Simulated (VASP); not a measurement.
```
VO
1.0
    0.00000     2.18577     2.18577
    2.18577     0.00000     2.18577
    2.18577     2.18577     0.00000
O V
1 1
Cartesian
  4.37155   4.37155   4.37155
  2.18577   2.18577   2.18577
```
Starting moments (μB, in the order of the record's atoms O V): 0.1 2.6.

These are r2SCAN meta-GGA, VASP's PBE PAW potentials (set 64) (plane waves; VASP 6.6.1) values and carry that method's errors. Settings: 520 eV cut-off, 16×16×16 Γ-centred mesh, tetrahedra with Blöchl corrections, potentials O V_sv.

The moments were started parallel, and other spin orders were not tried in this run.

### Question
Give the spin-up energies of bands 6 to 13 at the high-symmetry points, in eV from the Fermi level.

### Answer

```tsv
band	Γ	X	U	L	W
6	-4.94	-7.75	-7.55	-9.20	-7.26
7	-4.94	-5.82	-7.40	-6.79	-7.26
8	-4.94	-5.82	-6.32	-6.79	-6.95
9	-2.02	-3.76	-2.14	-0.47	-1.21
10	-2.02	0.01	-0.25	-0.47	-1.21
11	-2.02	0.02	-0.19	-0.33	0.02
12	0.54	1.61	2.13	3.72	1.86
13	0.76	1.89	2.73	3.72	2.90
```

### Question
Give the spin-down energies of bands 6 to 13 at the high-symmetry points, in eV from the Fermi level.

### Answer

```
band      Γ      X      U      L      W
----  -----  -----  -----  -----  -----
6     -4.73  -7.36  -7.07  -8.49  -6.75
7     -4.73  -5.56  -6.86  -6.39  -6.75
8     -4.73  -5.56  -6.01  -6.39  -6.60
9      1.88  -0.48   1.17   3.36   2.40
10     1.88   2.87   3.41   3.84   2.40
11     1.88   3.17   3.92   3.84   3.13
12     2.01   4.61   3.95   4.93   4.17
13     2.01   4.61   4.26   4.93   4.62
```

It has no gap at this level: it comes out as a metal or semimetal.

The structure comes from a measured VO entry (Fm-3m) of the Crystallography Open Database, whose conditions weren't checked. It was relaxed first, which changed the volume by +24 %.
